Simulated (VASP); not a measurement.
Here is the system:

```xyz
6
Lattice="1.5919 -2.7573 0.0000 1.5919 2.7573 0.0000 0.0000 0.0000 12.2997" Properties=species:S:1:pos:R:3 pbc="T T T"
Mo     1.5919     0.9191     3.0749
Mo     1.5919    -0.9191     9.2248
S      1.5919     0.9191    10.8034
S      1.5919    -0.9191     4.6536
S      1.5919    -0.9191     1.4963
S      1.5919     0.9191     7.6461
```

Level of theory: PBE GGA with D4 dispersion, VASP's PBE PAW potentials (set 64) (plane waves; VASP). Run with 520 eV cut-off, 8×8×2 Γ-centred mesh, Gaussian smearing of 0.050 eV, potentials Mo_sv S.

Problem. The ions and cell shape at fixed volume are relaxed. What does this cell relax into?

Solution. 
```xyz
6
Lattice="1.5820 -2.7400 0.0000 1.5820 2.7400 0.0000 0.0000 0.0000 12.4555" Properties=species:S:1:pos:R:3 pbc="T T T"
Mo     1.5820     0.9133     3.1139
Mo     1.5820    -0.9133     9.3416
S      1.5820     0.9133    10.9042
S      1.5820    -0.9133     4.6765
S      1.5820    -0.9133     1.5513
S      1.5820     0.9133     7.7790
```
Space group P6_3/mmc (194), at a tolerance of 0.03 Å.

Problem. How much energy does the relaxation gain?

Solution. The energy (σ→0) changes by -4.8 meV/atom, in 5 ionic steps.

The compound is MoS2 in the 2H layered structure. This cell is one point of a volume scan, at 1.03 of the reference volume. Symmetry was kept, so distortions that lower it aren't found.
